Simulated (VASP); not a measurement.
```
CELL_PARAMETERS angstrom
      5.06725     0.00000     0.00000
      0.00000     5.06725     0.00000
      0.00000     0.00000     5.06725
ATOMIC_POSITIONS crystal
  K  0.00000 0.00000 0.50000
  K  0.50000 0.00000 0.00000
  K  0.00000 0.50000 0.00000
  Br 0.50000 0.50000 0.50000
  O  0.00000 0.00000 0.00000
```

All values below come from PBEsol GGA, VASP's PBE PAW potentials (set 64) (plane waves; VASP). Run with 400 eV cut-off, 4×4×4 Γ-centred mesh, Gaussian smearing of 0.010 eV, potentials K_sv Br O.

### Question
Give the energies of bands 15 to 23 at the high-symmetry points, in eV from the valence-band maximum.

### Answer

| band | Γ | X | M | R |
|---|---|---|---|---|
| 15 | -3.74 | -4.30 | -4.13 | -3.94 |
| 16 | -3.74 | -3.83 | -4.13 | -3.94 |
| 17 | -3.74 | -3.83 | -3.89 | -3.94 |
| 18 | 0.00 | -0.95 | -1.00 | -1.21 |
| 19 | 0.00 | -0.14 | -1.00 | -1.21 |
| 20 | 0.00 | -0.14 | -0.24 | -1.21 |
| 21 | 0.97 | 2.54 | 3.84 | 3.84 |
| 22 | 2.56 | 3.57 | 4.03 | 3.84 |
| 23 | 2.56 | 3.91 | 5.03 | 3.84 |

The gap is direct, 0.97 eV, from the valence maximum at Γ to the conduction minimum at Γ.

The structure comes from a computed database's K3BrO entry (Pm-3m); how it stands against other phases isn't given here. The cell was not relaxed at this level.
